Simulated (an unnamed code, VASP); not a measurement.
## Cross-check of CdO between VASP and the unnamed code

Aim: how closely do two programs agree when they are given the same cell, functional and k mesh? The cell is taken from a series of runs on this material, whose earlier steps may have relaxed, scaled, displaced or heated it; both programs get it as it stands.

Program: the unnamed code. Level of theory: plane waves, with VASP 6.6.1 beside it; LDA. Results are calculated unless marked as measured.

### 1. The starting structure

The cell holds 2 atoms: 1 Cd and 1 O. Its edges and angles: a = 3.466 Å, b = 3.466 Å, c = 23.800 Å, α = 90.0°, β = 90.0°, γ = 120.0°. Vacuum lies along c.

Coordinates:

```
Cd O
1.0
     3.46588    0.00000    0.00000
    -1.73294    3.00154    0.00000
     0.00000    0.00000   23.80000
Cd O
1 1
Direct
  0.33333 0.66667 0.42017
  0.66667 0.33333 0.42017
```

### 2. VASP: zone-centre phonons, LDA, pair 1

Second derivatives magnify differences that forces hide, and they need a tight electronic threshold.

Lines of VASP's logs that name or quote its potential files are left out.

INCAR

```
SYSTEM = CdO
PREC = Accurate
ENCUT = 600
EDIFF = 1E-08
NELM = 120
ISMEAR = 0
SIGMA = 0.01
LREAL = .FALSE.
ALGO = Normal
GGA = PW92
NBANDS = 15
LORBIT = 11
LWAVE = .FALSE.
LCHARG = .FALSE.
ISIF = 2
IBRION = 8
LASPH = .TRUE.
GGA_COMPAT = .FALSE.
EFERMI = MIDGAP
NELMDL = -8
KPAR = 2
```

POSCAR

```
CdO
1.0
    3.4658764477      0.0000000000      0.0000000000
   -1.7329382239      3.0015370501      0.0000000000
    0.0000000000      0.0000000000     23.8000000000
Cd O
1 1
Direct
    0.3333333333      0.6666666667      0.4201680672
    0.6666666666      0.3333333334      0.4201680672
```

KPOINTS

```
Automatic mesh
0
Gamma
9 9 1
0 0 0
```

The projector-augmented-wave data sets are Cd and O (LDA family, release 64).

On the command line:

```console
$ mpirun -np 2 vasp_std
```

Numbers of over 12 decimals in the logs are rounded to 6 here.

The log of the run:

```text
[banner, memory and clock lines left out]
running    2 mpi-ranks, on    1 nodes
 distrk:  each k-point on    1 cores,    2 groups
 distr:  one band on    1 cores,    1 groups

 POSCAR found type information on POSCAR CdO
 POSCAR found :  2 types and       2 ions
|                                                                             |
|               ----> ADVICE to this user running VASP <----                  |
|                                                                             |
|     You enforced a specific xc type in the INCAR file but a different       |
|     [... a line on the potential file left out ...]
|     I HOPE YOU KNOW WHAT YOU ARE DOING!                                     |
|                                                                             |

 LDA part: xc-table for (Slater(with rela. corr.)+PW92), standard interpolation
 POSCAR, INCAR and KPOINTS ok, starting setup
 FFT: planning ... GRIDC
 FFT: planning ... GRID_SOFT
 FFT: planning ... GRID
 WAVECAR not read
 entering main loop
       N       E                     dE             d eps       ncg     rms          rms(c)
DAV:   1     0.154930694278E+03    0.15493E+03   -0.66996E+03   360   0.951E+02
DAV:   2     0.792177732240E+01   -0.14701E+03   -0.13652E+03   489   0.233E+02
DAV:   3    -0.103055626178E+02   -0.18227E+02   -0.17969E+02   381   0.900E+01
DAV:   4    -0.106420334982E+02   -0.33647E+00   -0.33632E+00   437   0.138E+01
DAV:   5    -0.106446769325E+02   -0.26434E-02   -0.26430E-02   444   0.110E+00
DAV:   6    -0.106447115856E+02   -0.34653E-04   -0.34653E-04   423   0.123E-01
DAV:   7    -0.106447123783E+02   -0.79275E-06   -0.79268E-06   430   0.149E-02
DAV:   8    -0.106447124004E+02   -0.22035E-07   -0.22015E-07   458   0.221E-03    0.165E+01
DAV:   9    -0.836732440904E+01    0.22774E+01   -0.97959E+00   444   0.432E+01    0.115E+01
DAV:  10    -0.828883128170E+01    0.78493E-01   -0.99918E-01   367   0.106E+01    0.594E+00
DAV:  11    -0.824620155641E+01    0.42630E-01   -0.13489E-01   409   0.328E+00    0.544E-01
DAV:  12    -0.824173660666E+01    0.44649E-02   -0.19063E-02   416   0.123E+00    0.184E-01
DAV:  13    -0.824200680948E+01   -0.27020E-03   -0.23313E-03   402   0.569E-01    0.609E-02
DAV:  14    -0.824195374586E+01    0.53064E-04   -0.42606E-04   417   0.238E-01    0.543E-02
[...]
DAV:  21    -0.824340755667E+01   -0.19674E-04   -0.89511E-07   411   0.572E-03    0.250E-03
DAV:  22    -0.824342401397E+01   -0.16457E-04   -0.10091E-06   402   0.656E-03    0.120E-03
DAV:  23    -0.824342569124E+01   -0.16773E-05   -0.73302E-08   432   0.294E-03    0.640E-04
DAV:  24    -0.824342702098E+01   -0.13297E-05   -0.31955E-08   368   0.823E-04    0.199E-04
DAV:  25    -0.824342730978E+01   -0.28880E-06   -0.63865E-09   353   0.365E-04    0.102E-04
DAV:  26    -0.824342735490E+01   -0.45116E-07   -0.49556E-10   278   0.170E-04    0.376E-05
DAV:  27    -0.824342737319E+01   -0.18297E-07   -0.25872E-10   292   0.873E-05    0.222E-05
DAV:  28    -0.824342738031E+01   -0.71134E-08   -0.94245E-11   292   0.535E-05
   1 F= -.82434274E+01 E0= -.82434274E+01  d E =0.000000E+00
 Linear response reoptimize wavefunctions to high precision
DAV:   1    -0.824342738220E+01   -0.18917E-08    0.23311E-11   278   0.288E-05
DAV:   2    -0.824342738229E+01   -0.91859E-10    0.49258E-11   299   0.798E-06
 Linear response DOF=           4
 Linear response progress:
  Degree of freedom:   1/  4
       N       E                     dE             d eps       ncg     rms          rms(c)
RMM:   1    -0.433406838177E+00   -0.43341E+00   -0.20919E-01  2067   0.367E+00
RMM:   2    -0.427714803359E+00    0.56920E-02   -0.81124E-03  1936   0.617E-01    0.350E-01
RMM:   3    -0.427485771138E+00    0.22903E-03   -0.17295E-04  1915   0.937E-02    0.211E-01
RMM:   4    -0.427385952762E+00    0.99818E-04   -0.12698E-04  2195   0.840E-02    0.154E-02
RMM:   5    -0.427401608853E+00   -0.15656E-04   -0.45337E-06  2088   0.143E-02    0.366E-03
RMM:   6    -0.427409758904E+00   -0.81501E-05   -0.28434E-07  2177   0.385E-03    0.965E-04
RMM:   7    -0.427415123474E+00   -0.53646E-05   -0.25607E-08  2247   0.869E-04    0.141E-04
RMM:   8    -0.427415912620E+00   -0.78915E-06   -0.28676E-08  2217   0.215E-04    0.595E-05
RMM:   9    -0.427415794675E+00    0.11795E-06   -0.13277E-08  2188   0.937E-05    0.126E-05
RMM:  10    -0.427415752663E+00    0.42012E-07   -0.83386E-09  2192   0.222E-05    0.469E-06
RMM:  11    -0.427415728210E+00    0.24453E-07   -0.15453E-09  2294   0.111E-05    0.174E-06
RMM:  12    -0.427415720848E+00    0.73625E-08    0.16007E-09  2162   0.533E-06    0.582E-07
 first order change of Fermi-energy   0.56544E+00
 force on displaced ion       1 direction 1 : -16.968  -0.000   0.000
 Linear response progress:
  Degree of freedom:   2/  4
       N       E                     dE             d eps       ncg     rms          rms(c)
RMM:   1    -0.459300969465E+00   -0.45930E+00   -0.18064E-01   658   0.354E+00
RMM:   2    -0.459426423787E+00   -0.12545E-03   -0.33981E-03   604   0.465E-01    0.677E-02
RMM:   3    -0.459003262566E+00    0.42316E-03   -0.90571E-05   662   0.638E-02    0.381E-02
RMM:   4    -0.458591868872E+00    0.41139E-03   -0.87085E-05   671   0.522E-02    0.745E-03
RMM:   5    -0.458591785775E+00    0.83096E-07   -0.33170E-06   680   0.915E-03    0.312E-03
RMM:   6    -0.458617433086E+00   -0.25647E-04   -0.12770E-06   696   0.480E-03    0.189E-03
RMM:   7    -0.458670940664E+00   -0.53508E-04   -0.38279E-06   699   0.705E-03    0.111E-03
RMM:   8    -0.458668530887E+00    0.24098E-05   -0.51655E-07   689   0.226E-03    0.420E-04
RMM:   9    -0.458667685707E+00    0.84518E-06   -0.49201E-07   732   0.191E-03    0.446E-04
RMM:  10    -0.458671569892E+00   -0.38842E-05   -0.16047E-07   712   0.124E-03    0.152E-04
RMM:  11    -0.458671501085E+00    0.68806E-07   -0.60981E-08   729   0.644E-04    0.673E-05
RMM:  12    -0.458671971009E+00   -0.46992E-06    0.88092E-09   736   0.267E-04    0.381E-05
RMM:  13    -0.458671706764E+00    0.26424E-06    0.62130E-08   747   0.244E-04    0.103E-05
RMM:  14    -0.458671617280E+00    0.89485E-07    0.11892E-07   731   0.717E-05    0.894E-06
RMM:  15    -0.458671598389E+00    0.18890E-07    0.16500E-08   739   0.928E-05    0.323E-06
RMM:  16    -0.458671686447E+00   -0.88058E-07    0.25813E-08   711   0.350E-05    0.296E-06
RMM:  17    -0.458671676598E+00    0.98487E-08    0.10100E-08   708   0.382E-05    0.123E-06
 first order change of Fermi-energy  -0.42117E-03
 force on displaced ion       1 direction 3 :   0.000  -0.000  -0.415
 Linear response progress:
  Degree of freedom:   3/  4
       N       E                     dE             d eps       ncg     rms          rms(c)
RMM:   1    -0.356822388467E+00   -0.35682E+00    0.42937E-01  2491   0.392E+00
RMM:   2    -0.351696307979E+00    0.51261E-02   -0.86019E-03  1899   0.691E-01    0.383E-01
RMM:   3    -0.352535008239E+00   -0.83870E-03   -0.45054E-04  1838   0.137E-01    0.217E-01
RMM:   4    -0.353656259926E+00   -0.11213E-02   -0.34178E-04  1874   0.121E-01    0.172E-02
RMM:   5    -0.353555513761E+00    0.10075E-03   -0.16272E-05  1921   0.258E-02    0.475E-03
RMM:   6    -0.353520604955E+00    0.34909E-04   -0.96032E-07  1905   0.569E-03    0.165E-03
RMM:   7    -0.353523040449E+00   -0.24355E-05   -0.56505E-08  1978   0.118E-03    0.543E-04
RMM:   8    -0.353522661315E+00    0.37913E-06   -0.16407E-07  2067   0.386E-04    0.111E-04
RMM:   9    -0.353523031974E+00   -0.37066E-06   -0.14086E-09  2107   0.141E-04    0.359E-05
RMM:  10    -0.353522913384E+00    0.11859E-06    0.24319E-08  2109   0.409E-05    0.662E-06
RMM:  11    -0.353522960782E+00   -0.47398E-07   -0.72938E-08  2120   0.169E-05    0.279E-06
RMM:  12    -0.353522972854E+00   -0.12072E-07   -0.18304E-08  2019   0.533E-06    0.102E-06
RMM:  13    -0.353522976802E+00   -0.39475E-08   -0.60009E-10  1856   0.410E-06    0.349E-07
 first order change of Fermi-energy  -0.56521E+00
 force on displaced ion       2 direction 1 : -16.952  -0.001   0.000
 Linear response progress:
  Degree of freedom:   4/  4
       N       E                     dE             d eps       ncg     rms          rms(c)
RMM:   1    -0.392162450330E+00   -0.39216E+00    0.24831E-01   676   0.357E+00
RMM:   2    -0.383814246754E+00    0.83482E-02   -0.64679E-03   547   0.593E-01    0.115E-01
RMM:   3    -0.384629511292E+00   -0.81526E-03   -0.71634E-04   587   0.160E-01    0.592E-02
RMM:   4    -0.385703615723E+00   -0.10741E-02   -0.48420E-04   601   0.124E-01    0.147E-02
RMM:   5    -0.385763800001E+00   -0.60184E-04   -0.33044E-05   640   0.292E-02    0.285E-03
RMM:   6    -0.385740348206E+00    0.23452E-04   -0.75173E-07   649   0.458E-03    0.171E-03
RMM:   7    -0.385713297921E+00    0.27050E-04   -0.19154E-06   691   0.518E-03    0.116E-03
RMM:   8    -0.385708280612E+00    0.50173E-05   -0.34176E-07   688   0.199E-03    0.480E-04
RMM:   9    -0.385707721343E+00    0.55927E-06   -0.60088E-07   686   0.242E-03    0.314E-04
RMM:  10    -0.385703550173E+00    0.41712E-05   -0.25351E-07   708   0.130E-03    0.130E-04
RMM:  11    -0.385705368320E+00   -0.18181E-05   -0.41612E-08   722   0.562E-04    0.833E-05
RMM:  12    -0.385704644355E+00    0.72397E-06    0.19182E-08   741   0.488E-04    0.261E-05
RMM:  13    -0.385704942016E+00   -0.29766E-06    0.25424E-07   734   0.178E-04    0.168E-05
RMM:  14    -0.385704808662E+00    0.13335E-06    0.27535E-07   735   0.113E-04    0.480E-06
RMM:  15    -0.385704782159E+00    0.26504E-07    0.52258E-08   718   0.464E-05    0.305E-06
RMM:  16    -0.385704773032E+00    0.91270E-08    0.65029E-08   711   0.474E-05    0.636E-07
 first order change of Fermi-energy   0.42362E-03
 force on displaced ion       2 direction 3 :   0.000  -0.000  -0.427
 Linear response finished
```

Hardware: 2 MPI ranks of AMD EPYC 9R45 (Zen 5), shared host.

OUTCAR, selected parts (step 2):

```text
ion  position               nearest neighbor table
   1  0.333  0.667  0.420-   2 2.00   2 2.00   2 2.00
   2  0.667  0.333  0.420-   1 2.00   1 2.00   1 2.00

  LATTYP: Found a hexagonal cell.
 ALAT       =     3.4658764477
 C/A-ratio  =     6.8669499214

 Subroutine GETGRP returns: Found 12 space group operations
 (whereof  6 operations were pure point group operations)

The static configuration has the point symmetry C_3v.
 The point group associated with its full space group is D_3h.

 Found     12 irreducible k-points:

   k-points           NKPTS =     12   k-points in BZ     NKDIM =     12   number of bands    NBANDS=     15

   dimension x,y,z NGX =    28 NGY =   28 NGZ =  192
   dimension x,y,z NGXF=    56 NGYF=   56 NGZF=  384

   ENCUT  =  600.0 eV  44.10 Ry    6.64 a.u.   6.92  6.92 47.53*2*pi/ulx,y,z

   NELECT =      18.0000    total number of electrons

 k-points in reciprocal lattice and weights: Automatic mesh
   0.00000000  0.00000000  0.00000000       0.012
   0.11111111  0.00000000  0.00000000       0.074
   0.22222222 -0.00000000  0.00000000       0.074
   0.33333333  0.00000000  0.00000000       0.074
   0.44444444 -0.00000000  0.00000000       0.074
   0.11111111  0.11111111  0.00000000       0.074
   0.22222222  0.11111111  0.00000000       0.148
   0.33333333  0.11111111  0.00000000       0.148
   0.44444444  0.11111111  0.00000000       0.074
   0.22222222  0.22222222  0.00000000       0.074
   0.33333333  0.22222222  0.00000000       0.148
   0.33333333  0.33333333  0.00000000       0.025

 average (electrostatic) potential at core
       1 -44.8408       2 -79.4780

  Total        3.8848505      3.8848505     -0.0569544     -0.0000000      0.0000000      0.0000000
  in kB       25.1391826     25.1391826     -0.3685563     -0.0000000      0.0000000      0.0000000
  external PRESSURE =      16.6366029 kB  Pullay stress =       0.0000000 kB

  energy-cutoff  :      600.00
  volume of cell :      247.59
      direct lattice vectors                 reciprocal lattice vectors
     3.465876448  0.000000000  0.000000000     0.288527308  0.166581319  0.000000000
    -1.732938224  3.001537050  0.000000000     0.000000000  0.333162637  0.000000000
     0.000000000  0.000000000 23.800000000     0.000000000  0.000000000  0.042016807

 POSITION                                       TOTAL-FORCE (eV/Angst)
 -----------------------------------------------------------------------------------
     -0.00000      2.00102     10.00000        -0.000000      0.000000     -0.000000
      1.73294      1.00051     10.00000         0.000000     -0.000000      0.000000
 -----------------------------------------------------------------------------------
    total drift:                               -0.000001      0.000001     -0.000034

 Eigenvectors and eigenvalues of the dynamical matrix
 ----------------------------------------------------

   1 f  =   17.199756 THz   108.069256 2PiTHz  573.722116 cm-1    71.132445 meV
             X         Y         Z           dx          dy          dz
     -0.000000  2.001025 10.000000     0.214364   -0.280629   -0.000000
      1.732938  1.000512 10.000000    -0.567921    0.743479    0.000000

   2 f  =   17.199756 THz   108.069256 2PiTHz  573.722116 cm-1    71.132445 meV
             X         Y         Z           dx          dy          dz
     -0.000000  2.001025 10.000000    -0.280629   -0.214364   -0.000000
      1.732938  1.000512 10.000000     0.743479    0.567921    0.000000

   3 f  =    2.725807 THz    17.126754 2PiTHz   90.923151 cm-1    11.273029 meV
             X         Y         Z           dx          dy          dz
     -0.000000  2.001025 10.000000     0.000000    0.000000   -0.348589
      1.732938  1.000512 10.000000    -0.000000    0.000000    0.937276

   4 f/i=    0.002727 THz     0.017136 2PiTHz    0.090970 cm-1     0.011279 meV
             X         Y         Z           dx          dy          dz
     -0.000000  2.001025 10.000000     0.469856    0.809031   -0.000000
      1.732938  1.000512 10.000000     0.177349    0.305372   -0.000000

   5 f/i=    0.002727 THz     0.017136 2PiTHz    0.090970 cm-1     0.011279 meV
             X         Y         Z           dx          dy          dz
     -0.000000  2.001025 10.000000    -0.809031    0.469856   -0.000000
      1.732938  1.000512 10.000000    -0.305372    0.177349   -0.000000

   6 f/i=    0.012801 THz     0.080433 2PiTHz    0.427006 cm-1     0.052942 meV
             X         Y         Z           dx          dy          dz
     -0.000000  2.001025 10.000000    -0.000000    0.000000    0.937276
      1.732938  1.000512 10.000000    -0.000000    0.000000    0.348589

 ELASTIC MODULI CONTR FROM IONIC RELAXATION (kBar)
 Direction    XX          YY          ZZ          XY          YZ          ZX
 --------------------------------------------------------------------------------
 XX        -210.8182    210.8182      0.0000      0.0000     -0.0000     -0.0000
 YY         210.8182   -210.8182     -0.0000      0.0000      0.0000      0.0000
 ZZ           0.0000     -0.0000     -0.0000     -0.0000      0.0000      0.0000
 XY           0.0000      0.0000     -0.0000   -210.8182     -0.0000     -0.0000
 YZ          -0.0000      0.0000      0.0000     -0.0000     -0.0000     -0.0000
 ZX          -0.0000      0.0000      0.0000     -0.0000     -0.0000     -0.0000
 --------------------------------------------------------------------------------
```

[end of part 1 of 3]

[Lines on the potential files, build, host, timing and source positions are cut from VASP's logs without a mark.]

[Logs are printed without paths, hosts, clocks, repeated set-up lines and the standing remarks that a program may print on its own settings, such as how far it seeks lower states.]

[Hosts, paths, dates, database ids (printed as entryN), source tags and the programs' standing remarks are cut or masked in the printed files.]

[VASP runs that did not converge can be left out without a line of their own.]
